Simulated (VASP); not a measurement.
OSZICAR of a VASP run on ZnCu (space group Pm-3m):

OSZICAR:
```
       N       E                     dE             d eps       ncg     rms          rms(c)
DAV:   1     0.707090033226E+02    0.70709E+02   -0.59754E+03    30   0.866E+02
DAV:   2     0.800044917487E+01   -0.62709E+02   -0.62131E+02    30   0.189E+02
DAV:   3     0.722653127350E+01   -0.77392E+00   -0.77017E+00    30   0.227E+01
DAV:   4     0.722243127837E+01   -0.41000E-02   -0.40594E-02    30   0.134E+00
DAV:   5     0.722237167072E+01   -0.59608E-04   -0.59568E-04    36   0.105E-01    0.121E+01
DAV:   6     0.100889353430E+02    0.28666E+01   -0.18451E+01    30   0.445E+01    0.260E+00
DAV:   7     0.102199982163E+02    0.13106E+00   -0.84637E-01    30   0.134E+01    0.150E+00
DAV:   8     0.102334760820E+02    0.13478E-01   -0.32768E-02    30   0.195E+00    0.676E-01
DAV:   9     0.102368777021E+02    0.34016E-02   -0.54419E-03    30   0.736E-01    0.631E-02
DAV:  10     0.102369084884E+02    0.30786E-04   -0.81152E-04    15   0.249E-01
   1 F= 0.10236908E+02 E0= 0.10256525E+02  d E =-.588505E-01
```

Problem. Which electronic solver shows in the log?

Solution. It is blocked Davidson (ALGO = Normal, or the opening steps of other solvers). The INCAR had ALGO = Normal.

Problem. Can the final energy be trusted as converged?

Solution. Only in the electronic loop, which met its threshold. As an energy of ZnCu it can't be trusted: it is positive, where a bound metal should come out negative, and it rests on a single k-point and a low cutoff. The run stopped with EDIFF = 1E-03, NELM = 100 (LDA (Ceperley-Alder, Perdew-Zunger), plane waves, VASP's LDA PAW potentials (set 64)).

The structure comes from a computed database's ZnCu entry; how it stands against other phases isn't given here. The cell was not relaxed at this level. The k-mesh is coarse (spacing up to 2.18 per Å, 2π included; Γ alone), so the energy is not converged in it. The run is one of a series of settings (EDIFF = 1E-03, ENCUT = 180, GGA removed, SIGMA = 0.136, KPOINTS 1×1×1 Γ-centred mesh, POTCAR Zn Cu (LDA.64 set) against the base run), some of them coarse on purpose. The electron count is odd and the run is not spin-polarised, which forces a metal.
